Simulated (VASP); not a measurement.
Input:

```
CELL_PARAMETERS angstrom
      0.00000     3.31607     3.31607
      3.31607     0.00000     3.31607
      3.31607     3.31607     0.00000
ATOMIC_POSITIONS crystal
  Sn 0.00000 0.00000 0.00000
  Sn 0.25000 0.25000 0.25000
```

All values below come from optB88-vdW, VASP's PBE PAW potentials (set 64) (plane waves; VASP). Numerical set-up: 520 eV cut-off, 10×10×10 Γ-centred mesh, first-order Methfessel-Paxton smearing of 0.10 eV, potentials Sn_d.

Unless said otherwise, spin-orbit coupling is left out, though it shifts the bands of the heavy elements here.

Q: What does the run give for the energy per atom (σ→0), band gap (on the k-mesh) with the smallest direct gap where there is one?

A: 
```yaml
band gap (on the k-mesh): none (metal, semimetal or under 0.01 eV)
energy per atom (σ→0): -0.565 eV/atom
```

The compound is Sn in the diamond structure, grey tin, stable below 13 °C. It was relaxed first, which changed the volume by +7 %.
